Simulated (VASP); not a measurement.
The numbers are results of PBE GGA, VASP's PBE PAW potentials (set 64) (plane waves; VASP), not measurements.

The input files of a VASP run:

File POSCAR:
```
C62N
7.1465550
  1.0000000222   0.0000000000   0.0000000000
  0.0000000000   1.0000000222   0.0000000000
  0.0000000000   0.0000000000   1.0000000222
C N
62 1
Cartesian
  0.5015556135   0.9985095504   0.9977478605
  0.6223096647   0.1261061548   0.1254518755
  0.7495655852   0.2508742507   0.0003127082
  0.8743443599   0.3780620551   0.1254011487
  0.7495960263   0.0009576732   0.2501420662
  0.8743908208   0.1260888419   0.3773052040
  0.9998289113   0.0006146110   0.9999683182
  0.1247584146   0.1255215941   0.1249194691
  0.2493833667   0.2512014252   0.9981379960
  0.3775619904   0.3717689991   0.1263100349
  0.5012298486   0.4992421952   0.0008443791
  0.6286387582   0.6228701974   0.1262211607
  0.7492805530   0.7510811717   0.9980647711
  0.8748255752   0.8756354354   0.1248609133
  0.2492909990   0.9987710992   0.2504942054
  0.3774932158   0.1269275446   0.3711333437
  0.4900151861   0.2383827661   0.2377898203
  0.7620827368   0.5103519798   0.2377266231
  0.8734999228   0.6229072954   0.3710654827
  0.5012448591   0.0015992877   0.4985185753
  0.6286840560   0.1270593996   0.6220770964
  0.7621164854   0.2384318716   0.5095425186
  0.8734907326   0.3718098330   0.6221394752
  0.7493493743   0.9988607994   0.7504058430
  0.8748414149   0.1255762942   0.8750461352
  0.0019546970   0.4988898607   0.9977393239
  0.1265037038   0.6246486899   0.1254364516
  0.2508076016   0.7496474124   0.0003176503
  0.3757122140   0.8739042977   0.1254180912
  0.9994568890   0.2508715045   0.2501712910
  0.1251349818   0.3749967441   0.3743142027
  0.2526645666   0.4984025646   0.2515394432
  0.3759458257   0.6245134843   0.3801284960
  0.5021043782   0.7477442041   0.2514649672
  0.6254099660   0.8753269927   0.3742706102
  0.0020170461   0.9984704310   0.4982755672
  0.1265827118   0.1261572853   0.6240957017
  0.2527065689   0.2523033611   0.4977005545
  0.3760368489   0.3810165926   0.6236036666
  0.6194343976   0.6244377024   0.6235722168
  0.7482337304   0.7477834313   0.4975861074
  0.8742960431   0.8739005901   0.6239923803
  0.2508033554   0.0010545172   0.7489929011
  0.3757758633   0.1262116427   0.8731179014
  0.5021079358   0.2523639892   0.7469090970
  0.6253840349   0.3750192887   0.8745821255
  0.7481360352   0.4983650226   0.7468754429
  0.8742556267   0.6246809651   0.8730811300
  0.0016243566   0.7510987242   0.2504901278
  0.1257555425   0.8746568368   0.3745338087
  0.9989510187   0.4992718438   0.4985549666
  0.1239282770   0.6247648563   0.6240545092
  0.2490142232   0.7515340712   0.4991626912
  0.3757004247   0.8766073220   0.6240637372
  0.0016383103   0.2511151315   0.7504785336
  0.1257600032   0.3751660928   0.8739687749
  0.2489875404   0.4999075059   0.7507607888
  0.3757030091   0.6247348235   0.8758269661
  0.5005946557   0.7514682934   0.7506993190
  0.6252458348   0.8746860557   0.8739425934
  0.9994502981   0.7496783341   0.7489129333
  0.1250915434   0.8753340353   0.8746446981
  0.4872211671   0.5132838765   0.5123499329
```

KPOINTS:
```
Automatic mesh
0
Gamma
1 1 1
0 0 0
```

### INCAR
```
# general
SYSTEM     = C62N
PREC       = Normal
ENCUT      = 400
LREAL      = Auto
LASPH      = .TRUE.
ISYM       = 0
NELECT     = 255.0

# electronic loop
EDIFF      = 1E-6
NELM       = 100
NELMIN     = 4
ALGO       = Fast

# smearing
ISMEAR     = 0
SIGMA      = 0.05

# functional
GGA        = PE

# spin
ISPIN      = 2
MAGMOM     = 63*0.0159
NUPDOWN    = 1

# output
LWAVE      = .FALSE.
LCHARG     = .FALSE.
LORBIT     = 11

# other
LHYPERFINE = .TRUE.
```

POTCAR, in this order: C N (PBE.64 set). Program: vasp_gam. Read from the step before: WAVECAR.

The run wrote:

OSZICAR:
```
       N       E                     dE             d eps       ncg     rms          rms(c)
DAV:   1    -0.537968541635E+03   -0.53797E+03   -0.72300E-04   792   0.460E-02    0.128E-01
RMM:   2    -0.537968383525E+03    0.15811E-03   -0.14998E-03   704   0.633E-02    0.140E-01
RMM:   3    -0.537968540154E+03   -0.15663E-03   -0.31827E-04   692   0.387E-02    0.142E-01
RMM:   4    -0.537968454858E+03    0.85295E-04   -0.17332E-04   715   0.208E-02    0.661E-03
RMM:   5    -0.537968460868E+03   -0.60092E-05   -0.21644E-05   702   0.104E-02    0.130E-02
RMM:   6    -0.537968460731E+03    0.13674E-06   -0.36769E-06   542   0.392E-03
   1 F= -.53796846E+03 E0= -.53795436E+03  d E =-.282057E-01  mag=     1.0000
```

OUTCAR:
```
------------------------ aborting loop because EDIFF is reached ----------------------------------------
  FORCE on cell =-STRESS in cart. coord.  units (eV):
  Direction    XX          YY          ZZ          XY          YZ          ZX
  --------------------------------------------------------------------------------------
  Total       25.8316113     25.7927300     25.7221299     -1.7706517      1.8159307     -1.7645305
  in kB      113.3892362    113.2185643    112.9086615     -7.7723702      7.9711248     -7.7455009
  external PRESSURE =     113.1721540 kB  Pullay stress =       0.0000000 kB
  volume of cell :      365.00
      direct lattice vectors                 reciprocal lattice vectors
     7.146555159  0.000000000  0.000000000     0.139927556  0.000000000  0.000000000
     0.000000000  7.146555159  0.000000000     0.000000000  0.139927556  0.000000000
     0.000000000  0.000000000  7.146555159     0.000000000  0.000000000  0.139927556
 POSITION                                       TOTAL-FORCE (eV/Angst)
 -----------------------------------------------------------------------------------
      3.58439      7.13590      7.13046        -0.002006      0.002719     -0.002097
      4.44737      0.90122      0.89655         0.018950      0.001438     -0.005020
      5.35681      1.79289      0.00223        -0.008607      0.000098     -0.000120
      6.24855      2.70184      0.89619         0.000880     -0.008859     -0.001975
      5.35703      0.00684      1.78765        -0.007494      0.011059     -0.003166
      6.24888      0.90110      2.69643         0.000341     -0.002991      0.002946
      7.14533      0.00439      7.14633        -0.012692      0.004363     -0.001249
      0.89159      0.89705      0.89274         0.001252      0.017581     -0.002054
      1.78223      1.79522      7.13325        -0.006002     -0.007144      0.002854
      2.69827      2.65687      0.90268         0.000459      0.012317      0.000923
      3.58207      3.56786      0.00603        -0.007979     -0.004988      0.004142
      4.49260      4.45138      0.90205         0.004561     -0.005732      0.012811
      5.35477      5.36764      7.13272        -0.005985      0.000715      0.005380
      6.25199      6.25778      0.89233         0.009007      0.007364      0.008320
      1.78157      7.13777      1.79017         0.005760      0.010499      0.004892
      2.69778      0.90709      2.65232         0.005882      0.012276     -0.003813
      3.50192      1.70362      1.69938         0.013957      0.002200     -0.000462
      5.44627      3.64726      1.69893        -0.017055     -0.008041      0.002056
      6.24252      4.45164      2.65184         0.001409     -0.001227      0.011429
      3.58217      0.01143      3.56269        -0.011825      0.000836      0.002890
      4.49293      0.90804      4.44571        -0.003131     -0.002788      0.007914
      5.44651      1.70397      3.64147        -0.013452      0.011278     -0.001192
      6.24245      2.65716      4.44615         0.001045     -0.001668     -0.000150
      5.35527      7.13841      5.36282        -0.026223      0.000871     -0.004330
      6.25210      0.89744      6.25357         0.005205      0.001597     -0.000026
      0.01397      3.56534      7.13040        -0.005994     -0.005307     -0.002950
      0.90407      4.46409      0.89644         0.018895      0.015175      0.000018
      1.79241      5.35740      0.00227        -0.005895     -0.006131     -0.007417
      2.68505      6.24541      0.89631         0.004915     -0.003724      0.000428
      7.14267      1.79287      1.78786         0.004654     -0.006901     -0.008096
      0.89428      2.67993      2.67506         0.001438      0.003951      0.000922
      1.80568      3.56186      1.79764         0.008437     -0.015430      0.001635
      2.68672      4.46312      2.71661         0.019530     -0.010175      0.014996
      3.58832      5.34380      1.79711        -0.006669     -0.000965      0.010214
      4.46953      6.25557      2.67475         0.015092     -0.002712     -0.002494
      0.01441      7.13562      3.56095        -0.006817      0.007441     -0.023090
      0.90463      0.90159      4.46013         0.006707      0.007814     -0.016172
      1.80598      1.80310      3.55684         0.003656     -0.010310     -0.009698
      2.68737      2.72296      4.45662         0.002407      0.007146      0.010530
      4.42682      4.46258      4.45639         0.015405      0.000670      0.005851
      5.34729      5.34408      3.55603        -0.018974     -0.013505      0.003174
      6.24820      6.24538      4.45940         0.003500     -0.005275     -0.002197
      1.79238      0.00754      5.35272         0.003296     -0.009211     -0.004924
      2.68550      0.90198      6.23979         0.003289      0.003038      0.000375
      3.58834      1.80353      5.33783        -0.003035     -0.011935      0.002938
      4.46934      2.68010      6.25025         0.019239     -0.000127     -0.004530
      5.34660      3.56159      5.33759        -0.001241     -0.001999      0.012074
      6.24792      4.46432      6.23952         0.002476      0.002344     -0.003234
      0.01161      5.36777      1.79014        -0.010887     -0.002970     -0.004362
      0.89872      6.25078      2.67663         0.000347      0.000761     -0.003947
      7.13906      3.56807      3.56295        -0.016452     -0.002895     -0.003455
      0.88566      4.46492      4.45984        -0.005649      0.007637     -0.001282
      1.77959      5.37088      3.56729        -0.004147     -0.009202      0.001079
      2.68496      6.26472      4.45991         0.010138      0.009395     -0.006356
      0.01171      1.79461      5.36334        -0.013523      0.019842     -0.011128
      0.89875      2.68115      6.24587         0.006960      0.004006      0.003081
      1.77940      3.57262      5.36535         0.000732     -0.009077     -0.005289
      2.68498      4.46470      6.25915        -0.001519      0.007415      0.008941
      3.57753      5.37041      5.36491        -0.008289      0.003431      0.004323
      4.46835      6.25099      6.24568         0.009177     -0.002860     -0.003507
      7.14263      5.35762      5.35215        -0.004290     -0.007608      0.002182
      0.89397      6.25562      6.25070         0.011680     -0.003928      0.000375
      3.48195      3.66821      3.66154        -0.004846     -0.011586      0.000086
 -----------------------------------------------------------------------------------
    total drift:                               -0.003253      0.010723      0.005308
  FREE ENERGIE OF THE ION-ELECTRON SYSTEM (eV)
  ---------------------------------------------------
  free  energy   TOTEN  =      -537.9684607308 eV

  energy  without entropy=     -537.9402550304  energy(sigma->0) =     -537.95435788

 total charge

# of ion       s       p       d       tot
------------------------------------------
    1        0.831   1.762   0.000   2.593
    2        0.828   1.771   0.000   2.599
    3        0.826   1.762   0.000   2.588
    4        0.828   1.772   0.000   2.600
    5        0.826   1.762   0.000   2.588
    6        0.828   1.772   0.000   2.600
    7        0.830   1.767   0.000   2.597
    8        0.827   1.761   0.000   2.588
    9        0.834   1.763   0.000   2.596
   10        0.828   1.769   0.000   2.597
   11        0.827   1.763   0.000   2.590
   12        0.828   1.769   0.000   2.597
   13        0.834   1.763   0.000   2.596
   14        0.827   1.761   0.000   2.588
   15        0.834   1.763   0.000   2.597
   16        0.828   1.769   0.000   2.597
   17        0.832   1.825   0.000   2.658
   18        0.832   1.824   0.000   2.657
   19        0.828   1.769   0.000   2.597
   20        0.827   1.763   0.000   2.590
   21        0.828   1.769   0.000   2.597
...
```
(Selected blocks of OUTCAR.)

At this cut-off the stress carries a Pulay error, which pulls relaxed volumes low. The cell is charged, with a uniform compensating background. Its total energy is uncorrected, and its stress and pressure depend on the arbitrary zero of the potential, so the large pressure printed is no measure of the strain around the defect.  The supercell is sampled at Γ alone, which is coarse: total energies, pressure and levels can be off, energies of defects by several tenths of an eV.

The cell is a supercell with a defect, built from C (diamond): N_C-vac_C, charge -2. It was run as a doublet. The smearing spreads one minority-spin electron over two nearly degenerate defect levels, which can hide a Jahn–Teller distortion.
